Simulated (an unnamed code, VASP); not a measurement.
# Cross-check of PtC between VASP and the unnamed code, part 2 of 2

Aim: how closely do two programs agree when they are given the same cell, functional and k mesh? The cell is generated by rule, not measured, and may not be a known phase. The cell is taken from a series of runs on this material, whose earlier steps may have relaxed, scaled, displaced or heated it; both programs get it as it stands.

VASP 6.6.1 and the unnamed code.

So far: Set-up; the unnamed code: zone-centre phonons, PBE.

### Step 3. VASP: zone-centre phonons, PBE

Level of this step: PBE; plane waves and PAW (Pt, C); invented cell (VASP).

The same cell, functional, mesh and smearing now go to VASP, with its own data sets.

Lines of VASP's logs that name or quote its potential files are left out.

File INCAR:

```
SYSTEM = PtC
PREC = Accurate
ENCUT = 600
EDIFF = 1E-08
NELM = 120
ISMEAR = 1
SIGMA = 0.15
LREAL = .FALSE.
ALGO = Normal
GGA = PE
NBANDS = 13
LASPH = .TRUE.
LORBIT = 11
LWAVE = .FALSE.
LCHARG = .FALSE.
ISIF = 2
IBRION = 8
GGA_COMPAT = .FALSE.
KPAR = 2
```

File POSCAR:

```
PtC
1.0
    0.0000000000      2.3587990055      2.3587990055
    2.3587990055      0.0000000000      2.3587990055
    2.3587990055      2.3587990055      0.0000000000
Pt C
1 1
Direct
    0.0000000000      0.0000000000      0.0000000000
    0.2500000000      0.2500000000      0.2500000000
```

File KPOINTS:

```
Automatic mesh
0
Gamma
16 16 16
0 0 0
```

Potentials, in the order of the species: Pt and C (PBE family, release 64).

Command:

```bash
mpirun -np 2 vasp_std
```

Numbers of over 12 decimals in the logs are rounded to 6 here.

Log:

```text
[banner, memory and clock lines left out]
running    2 mpi-ranks, on    1 nodes
 distrk:  each k-point on    1 cores,    2 groups
 distr:  one band on    1 cores,    1 groups

 POSCAR found type information on POSCAR PtC
 POSCAR found :  2 types and       2 ions
 LDA part: xc-table for (Slater+PW92), standard interpolation
 POSCAR, INCAR and KPOINTS ok, starting setup
 FFT: planning ... GRIDC
 FFT: planning ... GRID_SOFT
 FFT: planning ... GRID
 WAVECAR not read
 entering main loop
       N       E                     dE             d eps       ncg     rms          rms(c)
DAV:   1     0.630485330393E+02    0.63049E+02   -0.77220E+03  3794   0.112E+03
DAV:   2    -0.135351970494E+02   -0.76584E+02   -0.70909E+02  4620   0.220E+02
DAV:   3    -0.157094644968E+02   -0.21743E+01   -0.21581E+01  4295   0.370E+01
DAV:   4    -0.157223350103E+02   -0.12871E-01   -0.12870E-01  4245   0.334E+00
DAV:   5    -0.157224644025E+02   -0.12939E-03   -0.12939E-03  4395   0.335E-01    0.212E+01
DAV:   6    -0.138559200121E+02    0.18665E+01   -0.13281E+01  3878   0.296E+01    0.886E+00
DAV:   7    -0.135709603851E+02    0.28496E+00   -0.15029E+00  3780   0.111E+01    0.562E+00
DAV:   8    -0.135508078754E+02    0.20153E-01   -0.63010E-02  3945   0.198E+00    0.117E+00
DAV:   9    -0.135476711193E+02    0.31368E-02   -0.75971E-03  3965   0.736E-01    0.177E-01
DAV:  10    -0.135477030755E+02   -0.31956E-04   -0.10081E-03  4150   0.235E-01    0.390E-02
DAV:  11    -0.135477094032E+02   -0.63277E-05   -0.18853E-05  3955   0.393E-02    0.116E-02
DAV:  12    -0.135477084601E+02    0.94317E-06   -0.21214E-06  4377   0.117E-02    0.454E-03
DAV:  13    -0.135477084096E+02    0.50415E-07   -0.62871E-07  3890   0.646E-03    0.814E-04
DAV:  14    -0.135477084141E+02   -0.44907E-08   -0.13613E-08  3179   0.108E-03
   1 F= -.13547708E+02 E0= -.13547778E+02  d E =0.209347E-03
 Linear response reoptimize wavefunctions to high precision
DAV:   1    -0.135477084283E+02   -0.14175E-07   -0.18897E-09  3663   0.339E-04
DAV:   2    -0.135477084283E+02   -0.76170E-11   -0.41615E-11  2015   0.490E-05
 Linear response DOF=           2
 Linear response progress:
  Degree of freedom:   1/  2
       N       E                     dE             d eps       ncg     rms          rms(c)
RMM:   1    -0.248558333728E+00   -0.24856E+00   -0.27626E-01 27244   0.357E+00
RMM:   2    -0.241277708416E+00    0.72806E-02   -0.69182E-03 24409   0.579E-01    0.261E-01
RMM:   3    -0.240742290204E+00    0.53542E-03   -0.47635E-04 27396   0.149E-01    0.157E-01
RMM:   4    -0.240986961124E+00   -0.24467E-03   -0.68658E-04 27630   0.159E-01    0.356E-02
RMM:   5    -0.241005796667E+00   -0.18836E-04   -0.41924E-05 26967   0.460E-02    0.865E-03
RMM:   6    -0.241007961187E+00   -0.21645E-05   -0.28028E-06 29086   0.120E-02    0.244E-03
RMM:   7    -0.240969779035E+00    0.38182E-04   -0.52854E-08 29487   0.257E-03    0.440E-04
RMM:   8    -0.240968952525E+00    0.82651E-06   -0.45505E-08 29801   0.632E-04    0.211E-04
RMM:   9    -0.240964906610E+00    0.40459E-05   -0.24934E-08 29230   0.361E-04    0.472E-05
RMM:  10    -0.240965258500E+00   -0.35189E-06   -0.15184E-08 30318   0.692E-05    0.229E-05
RMM:  11    -0.240965473735E+00   -0.21524E-06   -0.26641E-08 30114   0.385E-05    0.466E-06
RMM:  12    -0.240965507106E+00   -0.33370E-07   -0.37008E-08 31390   0.190E-05    0.518E-06
RMM:  13    -0.240965472954E+00    0.34152E-07   -0.78987E-09 29377   0.116E-05    0.118E-06
RMM:  14    -0.240965464672E+00    0.82819E-08   -0.14012E-08 29686   0.698E-06    0.214E-07
 first order change of Fermi-energy   0.58969E-04
 force on displaced ion       1 direction 1 : -12.248  -0.000  -0.000
 Linear response progress:
  Degree of freedom:   2/  2
       N       E                     dE             d eps       ncg     rms          rms(c)
RMM:   1    -0.112502982817E+00   -0.11250E+00    0.84547E-02 36350   0.214E+00
RMM:   2    -0.110402164174E+00    0.21008E-02   -0.24599E-03 24489   0.402E-01    0.238E-01
RMM:   3    -0.110776471313E+00   -0.37431E-03   -0.19866E-04 25355   0.968E-02    0.128E-01
RMM:   4    -0.111338801330E+00   -0.56233E-03   -0.12924E-04 24858   0.749E-02    0.221E-02
RMM:   5    -0.111319524225E+00    0.19277E-04   -0.36066E-06 25993   0.153E-02    0.204E-03
RMM:   6    -0.111311986373E+00    0.75379E-05   -0.11255E-07 26333   0.197E-03    0.112E-03
RMM:   7    -0.111309132215E+00    0.28542E-05   -0.30435E-08 26696   0.703E-04    0.177E-04
RMM:   8    -0.111309447999E+00   -0.31578E-06   -0.57625E-09 27223   0.110E-04    0.104E-04
RMM:   9    -0.111309418907E+00    0.29093E-07    0.25464E-09 27670   0.357E-05    0.356E-05
RMM:  10    -0.111309371640E+00    0.47267E-07   -0.42053E-09 27670   0.145E-05    0.260E-06
RMM:  11    -0.111309371124E+00    0.51589E-09   -0.43390E-09 23525   0.439E-06    0.738E-07
 first order change of Fermi-energy   0.58139E-04
 force on displaced ion       2 direction 1 : -12.248  -0.000  -0.000
 Linear response finished
```

Hardware: 2 MPI ranks of Intel Xeon Platinum 8488C (Sapphire Rapids), shared host.

OUTCAR, selected parts (step 3):

```text
ion  position               nearest neighbor table
   1  0.000  0.000  0.000-   2 2.04   2 2.04   2 2.04   2 2.04
   2  0.250  0.250  0.250-   1 2.04   1 2.04   1 2.04   1 2.04

  LATTYP: Found a face centered cubic cell.
 ALAT       =     4.7175980110

 Subroutine GETGRP returns: Found 24 space group operations
 (whereof 24 operations were pure point group operations)

The static configuration has the point symmetry T_d .

 Found    145 irreducible k-points:

   k-points           NKPTS =    145   k-points in BZ     NKDIM =    145   number of bands    NBANDS=     13

   dimension x,y,z NGX =    28 NGY =   28 NGZ =   28
   dimension x,y,z NGXF=    56 NGYF=   56 NGZF=   56

   ENCUT  =  600.0 eV  44.10 Ry    6.64 a.u.   6.66  6.66  6.66*2*pi/ulx,y,z

   NELECT =      14.0000    total number of electrons

 k-points in reciprocal lattice and weights: Automatic mesh
   0.00000000  0.00000000  0.00000000       0.000
   0.06250000  0.00000000  0.00000000       0.002
   0.12500000  0.00000000  0.00000000       0.002
   0.18750000  0.00000000  0.00000000       0.002
   0.25000000  0.00000000  0.00000000       0.002
   0.31250000  0.00000000  0.00000000       0.002
   0.37500000  0.00000000  0.00000000       0.002
   0.43750000  0.00000000  0.00000000       0.002
   0.50000000  0.00000000  0.00000000       0.001
[...]
-0.31250000  0.50000000  0.18750000       0.003
  -0.25000000  0.50000000  0.25000000       0.001

 average (electrostatic) potential at core
       1 -67.0482       2 -47.9330

  Total        0.0263491      0.0263491      0.0263491     -0.0000000     -0.0000000      0.0000000
  in kB        1.6083231      1.6083231      1.6083231     -0.0000000     -0.0000000      0.0000000
  external PRESSURE =       1.6083231 kB  Pullay stress =       0.0000000 kB

  energy-cutoff  :      600.00
  volume of cell :       26.25
      direct lattice vectors                 reciprocal lattice vectors
     0.000000000  2.358799005  2.358799005    -0.211972279  0.211972279  0.211972279
     2.358799005  0.000000000  2.358799005     0.211972279 -0.211972279  0.211972279
     2.358799005  2.358799005  0.000000000     0.211972279  0.211972279 -0.211972279

 POSITION                                       TOTAL-FORCE (eV/Angst)
 -----------------------------------------------------------------------------------
      0.00000      0.00000      0.00000         0.000000     -0.000000     -0.000000
      1.17940      1.17940      1.17940         0.000000      0.000000      0.000000
 -----------------------------------------------------------------------------------
    total drift:                                0.000000      0.000000      0.000000

 Eigenvectors and eigenvalues of the dynamical matrix
 ----------------------------------------------------

   1 f  =   16.265707 THz   102.200454 2PiTHz  542.565599 cm-1    67.269530 meV
             X         Y         Z           dx          dy          dz
      0.000000  0.000000  0.000000     0.000000   -0.040359   -0.237418
      1.179400  1.179400  1.179400     0.000000    0.162654    0.956843

   2 f  =   16.265707 THz   102.200454 2PiTHz  542.565599 cm-1    67.269530 meV
             X         Y         Z           dx          dy          dz
      0.000000  0.000000  0.000000     0.240824    0.000000    0.000000
      1.179400  1.179400  1.179400    -0.970569    0.000000    0.000000

   3 f  =   16.265707 THz   102.200454 2PiTHz  542.565599 cm-1    67.269530 meV
             X         Y         Z           dx          dy          dz
      0.000000  0.000000  0.000000     0.000000    0.237418   -0.040359
      1.179400  1.179400  1.179400     0.000000   -0.956843    0.162654

   4 f/i=    0.000090 THz     0.000566 2PiTHz    0.003003 cm-1     0.000372 meV
             X         Y         Z           dx          dy          dz
      0.000000  0.000000  0.000000    -0.032342   -0.968403   -0.056164
      1.179400  1.179400  1.179400    -0.008025   -0.240286   -0.013936

   5 f/i=    0.000090 THz     0.000566 2PiTHz    0.003003 cm-1     0.000372 meV
             X         Y         Z           dx          dy          dz
      0.000000  0.000000  0.000000    -0.970030    0.032287    0.001873
      1.179400  1.179400  1.179400    -0.240690    0.008011    0.000465

   6 f/i=    0.000090 THz     0.000566 2PiTHz    0.003003 cm-1     0.000372 meV
             X         Y         Z           dx          dy          dz
      0.000000  0.000000  0.000000     0.000000   -0.056195    0.968941
      1.179400  1.179400  1.179400     0.000000   -0.013943    0.240420

 ELASTIC MODULI CONTR FROM IONIC RELAXATION (kBar)
 Direction    XX          YY          ZZ          XY          YZ          ZX
 --------------------------------------------------------------------------------
 XX          -0.0000     -0.0000     -0.0000     -0.0000      0.0000     -0.0000
 YY          -0.0000     -0.0000     -0.0000     -0.0000     -0.0000      0.0000
 ZZ          -0.0000     -0.0000     -0.0000     -0.0000     -0.0000     -0.0000
 XY          -0.0000     -0.0000     -0.0000   -207.0678      0.0000     -0.0000
 YZ           0.0000     -0.0000     -0.0000      0.0000   -207.0678      0.0000
 ZX          -0.0000      0.0000     -0.0000     -0.0000      0.0000   -207.0678
 --------------------------------------------------------------------------------
```

### Step 4. Differences

Known differences besides the potentials themselves: VASP's run holds the zone centre alone; the data sets hold 22 valence electrons in the unnamed code (on its default PAW (the set named soft_2) files) and 14 in VASP; the cutoff is 420 eV in the unnamed code and 600 eV in VASP. Total energies have different zeros and are not compared.

Both answers:

| quantity | unnamed code | VASP | difference |
| --- | --- | --- | --- |
| optical mode 1 to 3 (cm⁻¹) | 536.6 | 542.6 | -1.09 % |

Modes are paired by rising frequency, not by their patterns, so a pair may set unlike modes beside each other; they are those without the splitting of longitudinal modes.

### Step 5. Results

- r.m.s. difference of the optical zone-centre modes, each program's sorted by frequency (zone-centre phonons, PBE): 5.9 cm⁻¹
- difference in optical mode 1 to 3 (zone-centre phonons, PBE): -1.1 %

**Reading.** The r.m.s. difference of the optical zone-centre modes, each program's sorted by frequency is 5.9 cm⁻¹ (zone-centre phonons, PBE). The data sets hold unlike numbers of valence electrons (22 in the unnamed code and 14 in VASP), so part of the differences may come from the potentials. Among the rows given in per cent, the largest difference of the zone-centre phonons, PBE pair is in optical mode 1 to 3, -1.1 %. Such differences can come from data sets, numerical settings and the points named under the comparisons, not from the functional's error against experiment.

[Lines on the potential files, build, host, timing and source positions are cut from VASP's logs without a mark.]

[Logs are printed without paths, hosts, clocks, repeated set-up lines and the standing remarks that a program may print on its own settings, such as how far it seeks lower states.]

[Hosts, paths, dates, database ids (printed as entryN), source tags and the programs' standing remarks are cut or masked in the printed files.]

[VASP runs that did not converge can be left out without a line of their own.]
